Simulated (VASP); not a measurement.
# BH₂ClO: training a force field on the fly

BH₂ClO, molecule in box, 5 atoms in the cell. PBE, machine-learned force field trained on the fly; PAW potentials O, B, Cl, H (PBE set).

## Input

INCAR.step1:
```
SYSTEM = BH2ClO
PREC = Normal
ENCUT = 400
EDIFF = 1E-5
LREAL = .False.
ALGO = Fast
NELMIN = 4
NELM = 100
ISYM = 0
ISMEAR = 0
SIGMA = 0.05
LWAVE = .False.
LCHARG = .False.
IBRION = 0
ISIF = 2
TEBEG = 300
POTIM = 0.7
RANDOM_SEED = 83212 0 0
MDALGO = 1
ANDERSEN_PROB = 0.1
NSW = 160
ML_LMLFF = .True.
ML_MODE = train
ML_CTIFOR = 1E-6
ML_WTSIF = 1E-10
ML_NMDINT = 1
ML_ICRITERIA = 0
```

INCAR.step2:
```
SYSTEM = BH2ClO
PREC = Normal
ENCUT = 400
EDIFF = 1E-5
LREAL = .False.
ALGO = Fast
NELMIN = 4
NELM = 100
ISYM = 0
ISMEAR = 0
SIGMA = 0.05
LWAVE = .False.
LCHARG = .False.
IBRION = 0
ISIF = 2
TEBEG = 180
POTIM = 0.7
RANDOM_SEED = 88350 0 0
MDALGO = 3
LANGEVIN_GAMMA = 10 10 10 10
NSW = 2500
TEEND = 375
ML_LMLFF = .True.
ML_MODE = train
ML_CTIFOR = 0.02
ML_WTSIF = 1E-10
ML_NMDINT = 2
```

INCAR.step3:
```
SYSTEM = BH2ClO
PREC = Normal
ENCUT = 400
EDIFF = 1E-5
LREAL = .False.
ALGO = Fast
NELMIN = 4
NELM = 100
ISYM = 0
ISMEAR = 0
SIGMA = 0.05
LWAVE = .False.
LCHARG = .False.
ML_LMLFF = .True.
ML_MODE = refit
ML_WTSIF = 1E-10
```

INCAR.step4:
```
SYSTEM = BH2ClO
PREC = Normal
ENCUT = 400
ISYM = 0
ISMEAR = 0
SIGMA = 0.05
LWAVE = .False.
LCHARG = .False.
ML_LMLFF = .True.
ML_MODE = run
NWRITE = 2
IBRION = -1
NSW = 0
```

INCAR.step5:
```
SYSTEM = BH2ClO
PREC = Normal
ENCUT = 400
EDIFF = 1E-5
LREAL = .False.
ALGO = Fast
NELMIN = 4
NELM = 100
ISYM = 0
ISMEAR = 0
SIGMA = 0.05
LWAVE = .False.
LCHARG = .False.
```

INCAR.step6:
```
SYSTEM = BH2ClO
PREC = Normal
ENCUT = 400
ISYM = 0
ISMEAR = 0
SIGMA = 0.05
LWAVE = .False.
LCHARG = .False.
ML_LMLFF = .True.
ML_MODE = run
NWRITE = 0
IBRION = 2
NSW = 300
EDIFFG = -2E-4
ISIF = 2
```

INCAR.step9, as INCAR.step6 but for:
```
- IBRION = 2
- NSW = 300
- EDIFFG = -2E-4
- ISIF = 2
+ IBRION = 5
+ NFREE = 2
+ POTIM = 0.01
+ NSW = 1
```

KPOINTS:
```
k-points
0
Gamma
  1 1 1
```

POSCAR.step1:
```
BH2ClO
1.0
    9.0000000000      0.0000000000      0.0000000000
    0.0000000000      8.5000000000      0.0000000000
    0.0000000000      0.0000000000      8.0000000000
O B Cl H
1 1 1 2
Direct
    0.4182111100      0.3871705900      0.4859562500
    0.5562444500      0.4438058800      0.5035562500
    0.6017555500      0.6359470500      0.4369062600
    0.3499444500      0.4600882400      0.4351062500
    0.6500555500      0.3640529500      0.5648937500
```

Commands (each step's output is kept before the next begins):
```
cat potpaw_PBE.64/O/POTCAR potpaw_PBE.64/B/POTCAR potpaw_PBE.64/Cl/POTCAR potpaw_PBE.64/H/POTCAR > POTCAR
cp INCAR.step1 INCAR
cp POSCAR.step1 POSCAR
mpirun -np 4 vasp_gam > vasp.out
cp ML_ABN ../ML_AB
cp CONTCAR POSCAR
cp ../ML_AB ML_AB
cp INCAR.step2 INCAR
mpirun -np 4 vasp_gam > vasp.out
cp ML_ABN ../ML_AB
cp CONTCAR POSCAR
cp ../ML_AB ML_AB
cp INCAR.step3 INCAR
mpirun -np 4 vasp_gam > vasp.out
cp ML_FFN ../ML_FF
cp ../ML_FF ML_FF
rm ML_AB
cp INCAR.step4 INCAR
mpirun -np 4 vasp_gam > vasp.out
cp INCAR.step5 INCAR
mpirun -np 4 vasp_gam > vasp.out
cp INCAR.step6 INCAR
cp POSCAR.step1 POSCAR
mpirun -np 4 vasp_gam > vasp.out
cp CONTCAR ../POSCAR.min
cp CONTCAR POSCAR
cp INCAR.step5 INCAR
mpirun -np 4 vasp_gam > vasp.out
cp INCAR.step4 INCAR
mpirun -np 4 vasp_gam > vasp.out
cp INCAR.step9 INCAR
mpirun -np 4 vasp_gam > vasp.out
# HESSEMAT: energy, positions and Cartesian Hessian from this step
cp HESSEMAT ../HESSEMAT
```

## Result

- Force error of the fit (eV/Å): 0.003
- Energy error of the fit (eV/atom): 0.0000
- DFT steps: 424

The training runs are MD at 180 to 375 K, 1.9 ps in all.

Between the last frame of the training run and the structure relaxed on the force field, the force field gives 0.054 eV and DFT 0.054 eV.

ML_LOGFILE.step1:
```
# STATUS This line describes the overall status of each step.
# STATUS
# STATUS nstep ..... MD time step or input structure counter
# STATUS state ..... One-word description of step action
# STATUS             - "accurate"  (1) : Errors are low, force field is used
# STATUS             - "threshold" (2) : Errors exceeded threshold, structure is sampled from ab initio
# STATUS             - "learning"  (3) : Stored configurations are used for training force field
# STATUS             - "critical"  (4) : Errors are high, ab initio sampling and learning is enforced
# STATUS             - "predict"   (5) : Force field is used in prediction mode only, no error checking
# STATUS             - "predfast"  (6) : Prediction mode only, no error checking, no error estimates
# STATUS             - "interval"  (7) : Errors exceeded threshold, but too close to last sampling (ML_NMDINT)
# STATUS is ........ Integer representation of above one-word description (integer in parenthesis)
# STATUS doabin .... Perform ab initio calculation (T/F)
# STATUS iff ....... Force field available (T/F, False after startup hints to possible convergence problems)
[... 34 lines left out ...]
BEEF                  157   1.24066504E-05   7.81032328E-03   3.90470183E-03   1.00000000E-06   6.91931309E-02   3.44414155E-02
BEEF                  158   1.17763741E-05   7.17639886E-03   3.60577343E-03   1.00000000E-06   6.68621927E-02   3.32635731E-02
BEEF                  159   1.11191954E-05   6.91858316E-03   3.49859836E-03   1.00000000E-06   6.53763235E-02   3.25300575E-02
BEEF                  160   1.06955980E-05   6.93984349E-03   3.52489199E-03   1.00000000E-06   6.41658944E-02   3.20292336E-02
ERR                   157   1.22795891E-04   1.08078377E-02   1.52764661E+00
ERR                   158   1.23154374E-04   1.07803866E-02   1.53305482E+00
ERR                   159   1.24292897E-04   1.07899705E-02   1.52686480E+00
ERR                   160   1.25831622E-04   1.07973658E-02   1.52033538E+00
```

ML_LOGFILE.step2:
```
# STATUS This line describes the overall status of each step.
# STATUS
# STATUS nstep ..... MD time step or input structure counter
# STATUS state ..... One-word description of step action
# STATUS             - "accurate"  (1) : Errors are low, force field is used
# STATUS             - "threshold" (2) : Errors exceeded threshold, structure is sampled from ab initio
# STATUS             - "learning"  (3) : Stored configurations are used for training force field
# STATUS             - "critical"  (4) : Errors are high, ab initio sampling and learning is enforced
# STATUS             - "predict"   (5) : Force field is used in prediction mode only, no error checking
# STATUS             - "predfast"  (6) : Prediction mode only, no error checking, no error estimates
# STATUS             - "interval"  (7) : Errors exceeded threshold, but too close to last sampling (ML_NMDINT)
# STATUS is ........ Integer representation of above one-word description (integer in parenthesis)
# STATUS doabin .... Perform ab initio calculation (T/F)
# STATUS iff ....... Force field available (T/F, False after startup hints to possible convergence problems)
[... 34 lines left out ...]
BEEF                 2497   1.07710963E-05   3.90259577E-03   2.01063090E-03   7.06735044E-03   4.46497546E-02   2.70924213E-02
BEEF                 2498   9.89653494E-06   3.74093109E-03   1.91401682E-03   7.06735044E-03   4.32006625E-02   2.61736910E-02
BEEF                 2499   9.54888524E-06   3.72968425E-03   1.89173513E-03   7.06735044E-03   4.19731465E-02   2.54320058E-02
BEEF                 2500   9.47117786E-06   3.80368734E-03   1.92697216E-03   6.60019823E-03   4.09516167E-02   2.49499852E-02
ERR                  2443   1.26775954E-04   1.36570969E-02   1.48606427E+00
ERR                  2467   1.26314688E-04   1.35627404E-02   1.49133705E+00
ERR                  2485   1.26059496E-04   1.36294743E-02   1.49114676E+00
ERR                  2500   1.27272766E-04   1.36097247E-02   1.49300491E+00
```

ML_LOGFILE.step3:
```
# STATUS This line describes the overall status of each step.
# STATUS
# STATUS nstep ..... MD time step or input structure counter
# STATUS state ..... One-word description of step action
# STATUS             - "accurate"  (1) : Errors are low, force field is used
# STATUS             - "threshold" (2) : Errors exceeded threshold, structure is sampled from ab initio
# STATUS             - "learning"  (3) : Stored configurations are used for training force field
# STATUS             - "critical"  (4) : Errors are high, ab initio sampling and learning is enforced
# STATUS             - "predict"   (5) : Force field is used in prediction mode only, no error checking
# STATUS             - "predfast"  (6) : Prediction mode only, no error checking, no error estimates
# STATUS             - "interval"  (7) : Errors exceeded threshold, but too close to last sampling (ML_NMDINT)
# STATUS is ........ Integer representation of above one-word description (integer in parenthesis)
# STATUS doabin .... Perform ab initio calculation (T/F)
# STATUS iff ....... Force field available (T/F, False after startup hints to possible convergence problems)
[... 20 lines left out ...]
# BEEF bee_ave_stress ... Bayesian error estimate of stresses (average) (kB)
# BEEF              nstep       bee_energy    bee_max_force    bee_ave_force        threshold   bee_max_stress   bee_ave_stress
# BEEF                  2                3                4                5                6                7                8
# SPRSC This line shows the results of sparsification regarding the number
# SPRSC of reference structures and local reference configurations.
# SPRSC
STATUS                  0  learning  3      T      F         0         0
STATUS                  1  accurate  1      F      T         1         1
SPRSC                   0       423       423 O        142       142 B        148       148 Cl       114       114 H        273       273
ERR                     0   3.41612886E-05   3.17564497E-03   1.51473831E+00
```

Limits: the nuclei move classically.

VASP 6.6.1 took 788 s on 4 cores (Intel Xeon Platinum 8488C (Sapphire Rapids)), a shared host.
